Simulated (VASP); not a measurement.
Input for VASP

**INCAR**
```
SYSTEM = Pb
PREC = Accurate
ENCUT = 400
EDIFF = 1E-6
NELM = 100
ALGO = Normal
LREAL = .FALSE.
LASPH = .TRUE.
ISMEAR = 1
SIGMA = 0.1
GGA = PE
LMAXMIX = 4
LWAVE = .FALSE.
LCHARG = .FALSE.
ISIF = 2
```

**KPOINTS**
```
Automatic mesh
0
Gamma
9 9 9
0 0 0
```

POSCAR:
```
Pb
1
    0.0000000000     2.5245000000     2.5245000000
    2.5245000000     0.0000000000     2.5245000000
    2.5245000000     2.5245000000     0.0000000000
Pb
1
Direct
  0.0000000000   0.0000000000   0.0000000000
```

POTCAR, in this order: Pb_d (PBE.64 set). Program: vasp_gam.

The resulting files:

File standard output:
```
 POSCAR found type information on POSCAR Pb
 POSCAR found :  1 types and       1 ions
 Reading from existing POTCAR
 Reading from existing POTCAR
 LDA part: xc-table for (Slater+PW92), standard interpolation

 -----------------------------------------------------------------------------
|                                                                             |
|     EEEEEEE  RRRRRR   RRRRRR   OOOOOOO  RRRRRR      ###     ###     ###     |
|     E        R     R  R     R  O     O  R     R     ###     ###     ###     |
|     E        R     R  R     R  O     O  R     R     ###     ###     ###     |
|     EEEEE    RRRRRR   RRRRRR   O     O  RRRRRR       #       #       #      |
|     E        R   R    R   R    O     O  R   R                               |
|     E        R    R   R    R   O     O  R    R      ###     ###     ###     |
|     EEEEEEE  R     R  R     R  OOOOOOO  R     R     ###     ###     ###     |
|                                                                             |
|     You are using the Gamma-point-only version with more than one           |
|     k-point or some other non-Gamma k-point.                                |
|                                                                             |
|       ---->  I REFUSE TO CONTINUE WITH THIS SICK JOB ... BYE!!! <----       |
|                                                                             |
 -----------------------------------------------------------------------------
```

Question: From input and log, find the fault in this run and mend it.

Answer: The cause: the Γ-only program was given a k-mesh. VASP stops with an error: You are using the Gamma-point-only version with more than one k-point or some other non-Gamma k-point. ----> I REFUSE TO CONTINUE WITH THIS SICK JOB ... BYE!!! <---- To mend it, run vasp_std.

The mended run (PBE GGA, plane waves, VASP's PBE PAW potentials (set 64)) converges, and its OSZICAR ends with
```
   1 F= -.35789319E+01 E0= -.35786843E+01  d E =-.742870E-03
```

The compound is Pb in the fcc structure. The cell was not relaxed at this level.
